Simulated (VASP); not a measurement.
VASP runs on ZnSe (space group F-43m) share one base input (PBE GGA, plane waves, VASP's PBE PAW potentials (set 64)) and change the settings named in each case.

### INCAR
```
EDIFF = 1E-6   ! SCF stop (eV)
ALGO = Normal   ! blocked Davidson
ISMEAR = 0
ENCUT = 300
LREAL = F   ! projection in real space or not
LASPH = T   ! aspherical one-centre terms
LWAVE = F
PREC = Accurate
SYSTEM = ZnSe
ISIF = 2   ! forces and stress, cell fixed
LCHARG = F
SIGMA = 0.01
LMAXMIX = 4
NELM = 100   ! most electronic steps
GGA = PE   ! PBE
```

**KPOINTS**
```
Automatic
0
G
 5 5 5
0 0 0
```

### POSCAR
```
ZnSe
1.0
  0.0000000000   2.8324450000   2.8324450000
  2.8324450000   0.0000000000   2.8324450000
  2.8324450000   2.8324450000   0.0000000000
Zn Se
1 1
Direct
  0.0000000000   0.0000000000   0.0000000000
  0.7500000000   0.7500000000   0.7500000000
```

POTCAR, in this order: Zn Se (PBE.64 set). Program: vasp_std.

```tsv
change	E(σ→0) (eV/atom)	pressure (GPa)	gap on the mesh (eV)
base run	-3.0001	2.45	1.29
GGA_COMPAT = .FALSE., LNONCOLLINEAR = .TRUE., LSORBIT = .TRUE., MAGMOM = 0.0 0.0 0.0 0.0 0.0 0.0, program vasp_ncl	-3.0112	2.46	1.16
GGA removed, GGA_COMPAT = .FALSE., LNONCOLLINEAR = .TRUE., LSORBIT = .TRUE., MAGMOM = 0.0 0.0 0.0 0.0 0.0 0.0, POTCAR Zn Se (LDA.64 set), program vasp_ncl	-3.6768	-2.96	0.93
AEXX = 0.25, HFSCREEN = 0.2, ISYM = 3, LHFCALC = .TRUE., PRECFOCK = Fast, KPOINTS 2×2×2 Γ-centred mesh	-3.0985	6.53	2.67
KPOINTS 2×2×2 Γ-centred mesh	-2.2713	8.21	1.16
AEXX = 0.25, HFSCREEN = 0.2, ISYM = 3, LHFCALC = .TRUE., PRECFOCK = Fast, KPOINTS 3×3×3 Γ-centred mesh	-3.6021	2.36	2.50
KPOINTS 3×3×3 Γ-centred mesh	-2.8683	3.68	1.25
AEXX = 0.25, HFSCREEN = 0.2, ISYM = 3, LHFCALC = .TRUE., PRECFOCK = Fast, KPOINTS 4×4×4 Γ-centred mesh	-3.6935	1.46	2.45
KPOINTS 4×4×4 Γ-centred mesh	-2.9756	2.70	1.28
AEXX = 0.25, HFRCUT = -1, ISYM = 3, LHFCALC = .TRUE., PRECFOCK = Fast, KPOINTS 2×2×2 Γ-centred mesh	-3.3098	6.27	3.36
KPOINTS 2×2×2 Γ-centred mesh	-2.2713	8.21	1.16
AEXX = 0.25, HFRCUT = -1, ISYM = 3, LHFCALC = .TRUE., PRECFOCK = Fast, KPOINTS 3×3×3 Γ-centred mesh	-3.8636	2.11	3.20
KPOINTS 3×3×3 Γ-centred mesh	-2.8683	3.68	1.25
```
 Energies of different potentials or functionals have different zeros. At this cut-off the stress carries a Pulay error, which pulls relaxed volumes low.

The structure comes from a computed database's ZnSe entry; how it stands against other phases isn't given here. The cell was not relaxed at this level, and it may have been scaled.
